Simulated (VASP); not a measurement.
The cell holds one NaI (rock salt) (100) slab, with vacuum along c, ions free to move until forces fall under 0.03 eV/Å, no reconstruction beyond this cell, dipole correction on. Ionisation potential and electron affinity count from the cell's own band edges, surface states included.

Data:

```
NaI
1.0
    4.53202     0.00000     0.00000
    0.00000     4.53202     0.00000
    0.00000     0.00000    27.67764
Na I
4 4
Direct
  0.00000   0.50000   0.33022
  0.50000   0.00000   0.43995
  0.00000   0.50000   0.56005
  0.50000   0.00000   0.66978
  0.00000   0.50000   0.44379
  0.50000   0.00000   0.32327
  0.00000   0.50000   0.67673
  0.50000   0.00000   0.55621
```

Method: PBEsol GGA, VASP's PBE PAW potentials (set 64) (plane waves; VASP). Numerical set-up: 400 eV cut-off, 5×5×1 Γ-centred mesh, Gaussian smearing of 0.050 eV, potentials Na_pv I.

Unless said otherwise, spin-orbit coupling is left out, though it shifts the bands of the heavy elements here.

```json
{
 "surface_energy": "0.12 J/m²",
 "ionisation_potential": "5.98 eV",
 "electron_affinity": "2.26 eV",
 "band gap (on the k-mesh)": "3.72 eV"
}
```

The cell is a thin slab with vacuum, built from NaI (rock salt): (100) face.
